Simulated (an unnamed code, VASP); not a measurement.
# Cross-check of In2S between VASP and the unnamed code, part 2 of 2

Aim: how closely do two programs agree when they are given the same cell, functional and k mesh? The cell is generated by rule, not measured, and may not be a known phase. The cell is taken from a series of runs on this material, whose earlier steps may have relaxed, scaled, displaced or heated it; both programs get it as it stands.

VASP 6.6.1 and the unnamed code.

So far. Step 2 (VASP: single point, PBEsol, pair 1): The run ends at a pressure of -0.01 GPa, with forces up to 0.19 eV/Å. Step 3 (unnamed code: single point, PBEsol, pair 1): The run ends at a pressure of 0.01 GPa, with forces up to 0.19 eV/Å.

## 5. VASP: single point, PBEsol, pair 2

Level of this step: PBEsol; plane waves and PAW (S, In_d); invented cell (VASP).

A single point takes one fixed geometry, so differences don't come from the geometry; what else differs is listed under the comparison.

INCAR reads:

```
SYSTEM = In2S
PREC = Accurate
ENCUT = 500
EDIFF = 1E-06
NELM = 120
ISMEAR = 1
SIGMA = 0.2
LREAL = .FALSE.
ALGO = Normal
GGA = PS
NBANDS = 79
LORBIT = 11
LWAVE = .FALSE.
LCHARG = .FALSE.
ISIF = 2
LASPH = .TRUE.
GGA_COMPAT = .FALSE.
KPAR = 2
```

POSCAR reads:

```
In2S
1.0
   -6.2898146533      0.0000000000      0.0000000000
    0.0000000000     -6.2898146533     -6.2898146533
    0.0000000000     -6.2898146533      6.2898146533
S In
4 8
Direct
    1.0000000000      0.9910063260      1.0000000000
    1.0000000000      0.5089936740      0.5000000000
    0.5000000000      0.9910063260      0.5000000000
    0.5000000000      0.5089936740      1.0000000000
    0.7500000000      0.2500000000      0.5000000000
    0.7500000000      0.7500000000      1.0000000000
    0.2500000000      0.0015573314      0.2500000000
    0.2500000000      0.4984426686      0.7500000000
    0.2500000000      0.0015573314      0.7500000000
    0.2500000000      0.4984426686      0.2500000000
    0.7500000000      0.7500000000      0.5000000000
    0.7500000000      0.2500000000      1.0000000000
```

KPOINTS reads:

```
Automatic mesh
0
Gamma
6 4 4
0 0 0
```

The projector-augmented-wave data sets are S and In_d (PBE family, release 64).

Command:

```console
$ mpirun -np 2 vasp_std
```

Numbers of over 12 decimals in the logs are rounded to 6 here.

The log of the run:

```text
[banner, memory and clock lines left out]
running    2 mpi-ranks, on    1 nodes
[...]
[... a notice as in an earlier step ...]

 LDA part: xc-table for (Slater+PW92), standard interpolation
 POSCAR, INCAR and KPOINTS ok, starting setup
[...]
entering main loop
       N       E                     dE             d eps       ncg     rms          rms(c)
DAV:   1     0.128083050951E+04    0.12808E+04   -0.54469E+04  5688   0.167E+03
DAV:   2     0.163032249851E+03   -0.11178E+04   -0.10878E+04  5696   0.448E+02
DAV:   3    -0.193097437993E+02   -0.18234E+03   -0.17271E+03  6752   0.196E+02
DAV:   4    -0.392714504787E+02   -0.19962E+02   -0.18867E+02  6888   0.576E+01
[...]
DAV:  15    -0.357254313326E+02    0.43967E-04   -0.53070E-04  7994   0.805E-02    0.316E-02
DAV:  16    -0.357254315535E+02   -0.22097E-06   -0.70423E-05  5947   0.303E-02    0.165E-02
DAV:  17    -0.357254313837E+02    0.16989E-06   -0.64086E-06  4748   0.140E-02
   1 F= -.35725431E+02 E0= -.35723972E+02  d E =-.437806E-02
```

OUTCAR, selected parts (step 5):

```text
  Total       -0.1669548     -0.1920204     -0.1920204     -0.0000000     -0.3991865      0.0000000
  in kB       -0.5374845     -0.6181794     -0.6181794     -0.0000000     -1.2851176      0.0000000
  external PRESSURE =      -0.5912811 kB  Pullay stress =       0.0000000 kB

 POSITION                                       TOTAL-FORCE (eV/Angst)
 -----------------------------------------------------------------------------------
      0.00000     -6.23325     -6.23325         0.090552      0.184580      0.184580
      0.00000     -6.34638     -0.05657         0.090552     -0.184580     -0.184580
     -3.14491     -9.37815     -3.08834        -0.090552      0.184580      0.184580
     -3.14491     -3.20148     -3.20148        -0.090552     -0.184580     -0.184580
     -4.71736     -4.71736      1.57245        -0.000000      0.000000     -0.000000
     -4.71736     -4.71736     -4.71736        -0.000000     -0.000000     -0.000000
     -1.57245     -1.58225      1.56266        -0.000000     -0.166109     -0.166109
     -1.57245     -7.85247      1.58225        -0.000000      0.166109      0.166109
     -1.57245     -4.72716      4.70757        -0.000000     -0.166109     -0.166109
     -1.57245     -4.70757     -1.56266        -0.000000      0.166109      0.166109
     -4.71736     -7.86227     -1.57245        -0.000000      0.000000      0.000000
     -4.71736     -1.57245     -1.57245        -0.000000      0.000000      0.000000
 -----------------------------------------------------------------------------------
    total drift:                               -0.000000      0.000000      0.000000

  FREE ENERGIE OF THE ION-ELECTRON SYSTEM (eV)
  ---------------------------------------------------
  free  energy   TOTEN  =       -35.7254313837 eV

  energy  without entropy=      -35.7210533230  energy(sigma->0) =      -35.72397203

[... 2 parts as in an earlier step ...]

[... 1 further part left out ...]
[key lines of the parts left out:]
E-fermi :   2.3173
```

The run ends at a pressure of -0.06 GPa, with forces up to 0.28 eV/Å.

## 6. The unnamed code: single point, PBEsol, pair 2

The same cell, functional, mesh and smearing now go to the unnamed code, which takes its cutoff from its data sets.

The cell is taken from a series of runs on this material, whose earlier steps may have relaxed, scaled, displaced or heated it; both programs get it as it stands.

input.yaml reads:

```yaml
crystal:
  lattice:
    - [-6.2898146533, 0.0, 0.0]
    - [0.0, -6.2898146533, -6.2898146533]
    - [0.0, -6.2898146533, 6.2898146533]
  atoms:
    - { symbol: S, position: [0.0, -0.008993674, 0.0] }
    - { symbol: S, position: [0.0, 0.508993674, 0.5] }
    - { symbol: S, position: [0.5, -0.008993674, 0.5] }
    - { symbol: S, position: [0.5, 0.508993674, 0.0] }
    - { symbol: In, position: [0.75, 0.25, 0.5] }
    - { symbol: In, position: [0.75, 0.75, 0.0] }
    - { symbol: In, position: [0.25, 1.0015573314, 0.25] }
    - { symbol: In, position: [0.25, 0.4984426686, 0.75] }
    - { symbol: In, position: [0.25, 1.0015573314, 0.75] }
    - { symbol: In, position: [0.25, 0.4984426686, 0.25] }
    - { symbol: In, position: [0.75, 0.75, 0.5] }
    - { symbol: In, position: [0.75, 0.25, 0.0] }
kpoints:
  mp_grid: { grid: [6, 4, 4] }
hamiltonian:
  xc: pbesol
scf:
  occupations: { method: methfessel_paxton, width: 0.2 }
output:
  forces: true
  stress: true
  eigenvalues: true
```

Command:

```console
$ dft run input.yaml --threads 8 --pin off --max-ram 14336MiB --backend cpu --events-out ev --progress --plain --runs-dir out
```

The log of the run:

```text
[...]
Crystal: 12 atoms, lattice volume = 497.672 Å³
Basis set: ecut = 420 eV, 9757 PW (Γ), exchange–correlation on 90×120×120 points (8 copies of the dense FFT grid, shifted against one another)
Bands: 77, of which v1, the nominal top of the filled ones, is band 64 counted from 1 (63 counted from 0)
Symmetry: 8 space group operations
[...]
k-points: 36 of 96
[...]
k-point 0: bands = [... 60 lower, 3.0970, 3.1787, 3.3138, 3.8508, 3.8530, 3.9181, 4.6155, 4.6260, ... 9 higher]
  k-point 1: bands = [... 60 lower, 3.2366, 3.2514, 3.4439, 3.6045, 3.7530, 3.7891, 4.4177, 4.5320, ... 9 higher]
  k-point 2: bands = [... 60 lower, 3.3169, 3.3169, 3.6258, 3.6258, 3.8198, 3.8198, 3.9041, 3.9041, ... 9 higher]
  k-point 35: bands = [... 60 lower, 3.1067, 3.1067, 3.3788, 3.3788, 4.5464, 4.5464, 4.6852, 4.6852, ... 9 higher]
[key lines of the parts left out:]
SCF converged after 9 iterations
Free energy (F): -47737.203090 eV
Fermi energy:    3.669680 eV
P = ⅓ Tr σ = -0.0404 GPa (-0.404 kbar)
```

Run time: 14 s. Hardware: 8 threads of Arm Neoverse V2, shared host; peak memory 2.4 GiB.

The run ends at a pressure of -0.04 GPa, with forces up to 0.27 eV/Å.

## 7. Differences

Compared:

```tsv
quantity	unnamed code	VASP	difference
pressure (GPa)	-0.04	-0.06	+0.02
```

Forces on 7 of the 12 atoms, those with the largest forces and the largest differences (eV/Å; atoms numbered as in POSCAR):

```tsv
atom	unnamed code x, y, z	VASP x, y, z
S1	0.089, 0.184, 0.184	0.091, 0.185, 0.185
S2	0.089, -0.184, -0.184	0.091, -0.185, -0.185
S3	-0.089, 0.184, 0.184	-0.091, 0.185, 0.185
S4	-0.089, -0.184, -0.184	-0.091, -0.185, -0.185
In7	0.000, -0.167, -0.167	0.000, -0.166, -0.166
In9	0.000, -0.167, -0.167	0.000, -0.166, -0.166
In10	0.000, 0.167, 0.167	0.000, 0.166, 0.166
```

The forces differ by 0.7 meV/Å r.m.s., which is 0.6 % of the r.m.s. force of 0.121 eV/Å (both taken over all components).

## 8. VASP: single point, PBEsol, pair 3

A single point takes one fixed geometry, so differences don't come from the geometry; what else differs is listed under the comparison.

INCAR is that of step 5.

POSCAR reads:

```
In2S
1.0
   -6.2898146533      0.0000000000      0.0000000000
    0.0000000000     -6.2898146533     -6.2898146533
    0.0000000000     -6.2898146533      6.2898146533
S In
4 8
Direct
    1.0000000000      0.9842610705      1.0000000000
    1.0000000000      0.5157389295      0.5000000000
    0.5000000000      0.9842610705      0.5000000000
    0.5000000000      0.5157389295      1.0000000000
    0.7500000000      0.2500000000      0.5000000000
    0.7500000000      0.7500000000      1.0000000000
    0.2500000000      0.0027253299      0.2500000000
    0.2500000000      0.4972746701      0.7500000000
    0.2500000000      0.0027253299      0.7500000000
    0.2500000000      0.4972746701      0.2500000000
    0.7500000000      0.7500000000      0.5000000000
    0.7500000000      0.2500000000      1.0000000000
```

KPOINTS is that of step 5.

Command:

```console
$ mpirun -np 2 vasp_std
```

The log of the run:

```text
[... set-up lines as in an earlier step ...]
 entering main loop
       N       E                     dE             d eps       ncg     rms          rms(c)
DAV:   1     0.128031569882E+04    0.12803E+04   -0.54473E+04  5688   0.167E+03
DAV:   2     0.162772617803E+03   -0.11175E+04   -0.10870E+04  5720   0.448E+02
DAV:   3    -0.193617471575E+02   -0.18213E+03   -0.17269E+03  6719   0.196E+02
DAV:   4    -0.392067987485E+02   -0.19845E+02   -0.18762E+02  6889   0.575E+01
[...]
DAV:  15    -0.358115312050E+02   -0.21307E-05   -0.71309E-05  7131   0.279E-02    0.323E-02
DAV:  16    -0.358115275045E+02    0.37005E-05   -0.14829E-05  5446   0.185E-02    0.114E-02
DAV:  17    -0.358115270356E+02    0.46886E-06   -0.21569E-06  4692   0.797E-03
   1 F= -.35811527E+02 E0= -.35803548E+02  d E =-.239386E-01
```

Parts of OUTCAR (step 8):

```text
  Total       -0.6014906     -0.5967348     -0.5967348      0.0000000     -0.5712995      0.0000000
  in kB       -1.9364036     -1.9210931     -1.9210931      0.0000000     -1.8392082      0.0000000
  external PRESSURE =      -1.9261966 kB  Pullay stress =       0.0000000 kB

 POSITION                                       TOTAL-FORCE (eV/Angst)
 -----------------------------------------------------------------------------------
      0.00000     -6.19082     -6.19082         0.154018      0.249095      0.249095
      0.00000     -6.38881     -0.09899         0.154018     -0.249095     -0.249095
     -3.14491     -9.33573     -3.04591        -0.154018      0.249095      0.249095
     -3.14491     -3.24390     -3.24390        -0.154018     -0.249095     -0.249095
     -4.71736     -4.71736      1.57245        -0.000000      0.000000     -0.000000
     -4.71736     -4.71736     -4.71736        -0.000000      0.000000     -0.000000
     -1.57245     -1.58960      1.55531        -0.000000     -0.251754     -0.251754
     -1.57245     -7.84513      1.58960        -0.000000      0.251754      0.251754
     -1.57245     -4.73450      4.70022        -0.000000     -0.251754     -0.251754
     -1.57245     -4.70022     -1.55531        -0.000000      0.251754      0.251754
     -4.71736     -7.86227     -1.57245        -0.000000      0.000000     -0.000000
     -4.71736     -1.57245     -1.57245        -0.000000      0.000000     -0.000000
 -----------------------------------------------------------------------------------
    total drift:                               -0.000000      0.000000      0.000000

  FREE ENERGIE OF THE ION-ELECTRON SYSTEM (eV)
  ---------------------------------------------------
  free  energy   TOTEN  =       -35.8115270356 eV

  energy  without entropy=      -35.7875884444  energy(sigma->0) =      -35.80354751

[... 2 parts as in an earlier step ...]

[... 1 further part left out ...]
[key lines of the parts left out:]
E-fermi :   2.3790
```

The run ends at a pressure of -0.19 GPa, with forces up to 0.38 eV/Å.

## 9. The unnamed code: single point, PBEsol, pair 3

The same cell, functional, mesh and smearing now go to the unnamed code, which takes its cutoff from its data sets.

The cell is taken from a series of runs on this material, whose earlier steps may have relaxed, scaled, displaced or heated it; both programs get it as it stands.

input.yaml reads:

```yaml
crystal:
  lattice:
    - [-6.2898146533, 0.0, 0.0]
    - [0.0, -6.2898146533, -6.2898146533]
    - [0.0, -6.2898146533, 6.2898146533]
  atoms:
    - { symbol: S, position: [0.0, -0.0157389295, 0.0] }
    - { symbol: S, position: [0.0, 0.5157389295, 0.5] }
    - { symbol: S, position: [0.5, -0.0157389295, 0.5] }
    - { symbol: S, position: [0.5, 0.5157389295, 0.0] }
    - { symbol: In, position: [0.75, 0.25, 0.5] }
    - { symbol: In, position: [0.75, 0.75, 0.0] }
    - { symbol: In, position: [0.25, 1.0027253299, 0.25] }
    - { symbol: In, position: [0.25, 0.4972746701, 0.75] }
    - { symbol: In, position: [0.25, 1.0027253299, 0.75] }
    - { symbol: In, position: [0.25, 0.4972746701, 0.25] }
    - { symbol: In, position: [0.75, 0.75, 0.5] }
    - { symbol: In, position: [0.75, 0.25, 0.0] }
kpoints:
  mp_grid: { grid: [6, 4, 4] }
hamiltonian:
  xc: pbesol
scf:
  occupations: { method: methfessel_paxton, width: 0.2 }
output:
  forces: true
  stress: true
  eigenvalues: true
```

Command:

```console
$ dft run input.yaml --threads 8 --pin off --max-ram 14336MiB --backend cpu --events-out ev --progress --plain --runs-dir out
```

The log of the run:

```text
[...]
Crystal: 12 atoms, lattice volume = 497.672 Å³
Basis set: ecut = 420 eV, 9757 PW (Γ), exchange–correlation on 90×120×120 points (8 copies of the dense FFT grid, shifted against one another)
Bands: 77, of which v1, the nominal top of the filled ones, is band 64 counted from 1 (63 counted from 0)
Symmetry: 8 space group operations
[...]
k-points: 36 of 96
[...]
k-point 0: bands = [... 60 lower, 3.0644, 3.0987, 3.3883, 3.8105, 3.8338, 4.0103, 4.6031, 4.6348, ... 9 higher]
  k-point 1: bands = [... 60 lower, 3.1101, 3.2514, 3.5163, 3.5693, 3.7578, 3.8899, 4.4071, 4.5355, ... 9 higher]
  k-point 2: bands = [... 60 lower, 3.1793, 3.1793, 3.7070, 3.7070, 3.8186, 3.8186, 3.9250, 3.9250, ... 9 higher]
  k-point 35: bands = [... 60 lower, 2.9989, 2.9989, 3.4752, 3.4752, 4.4897, 4.4897, 4.7202, 4.7202, ... 9 higher]
[key lines of the parts left out:]
SCF converged after 10 iterations
Free energy (F): -47737.288928 eV
Fermi energy:    3.731517 eV
P = ⅓ Tr σ = -0.1760 GPa (-1.760 kbar)
```

It took 13 s on 8 threads of Arm Neoverse V2, shared host; peak memory 2.4 GiB.

The run ends at a pressure of -0.18 GPa, with forces up to 0.38 eV/Å.

## 10. Differences

Both answers:

```tsv
quantity	unnamed code	VASP	difference
pressure (GPa)	-0.18	-0.19	+0.02
```

Forces on 7 of the 12 atoms, those with the largest forces and the largest differences (eV/Å; atoms numbered as in POSCAR):

```tsv
atom	unnamed code x, y, z	VASP x, y, z
S1	0.150, 0.248, 0.248	0.154, 0.249, 0.249
S2	0.150, -0.248, -0.248	0.154, -0.249, -0.249
S3	-0.150, 0.248, 0.248	-0.154, 0.249, 0.249
S4	-0.150, -0.248, -0.248	-0.154, -0.249, -0.249
In8	0.000, 0.253, 0.253	0.000, 0.252, 0.252
In9	0.000, -0.253, -0.253	0.000, -0.252, -0.252
In10	0.000, 0.253, 0.253	0.000, 0.252, 0.252
```

The forces differ by 1.5 meV/Å r.m.s., which is 0.9 % of the r.m.s. force of 0.175 eV/Å (both taken over all components).

## 11. Outcome

| Item | Value |
| --- | --- |
| r.m.s. force difference (single point, PBEsol, pair 1) | 0.29 meV/Å |
| r.m.s. force difference (single point, PBEsol, pair 2) | 0.71 meV/Å |
| r.m.s. force difference (single point, PBEsol, pair 3) | 1.5 meV/Å |

What this shows: The r.m.s. force difference is 1.5 meV/Å (single point, PBEsol, pair 3), within the 12 meV/Å picked in this series as the mark of a large difference. 1 further pair of this series is not shown here. Such differences can come from data sets, numerical settings and the points named under the comparisons, not from the functional's error against experiment.

[Lines on the potential files, build, host, timing and source positions are cut from VASP's logs without a mark.]

[Logs are printed without paths, hosts, clocks, repeated set-up lines and the standing remarks that a program may print on its own settings, such as how far it seeks lower states.]

[Hosts, paths, dates, database ids (printed as entryN), source tags and the programs' standing remarks are cut or masked in the printed files.]

[VASP runs that did not converge can be left out without a line of their own.]
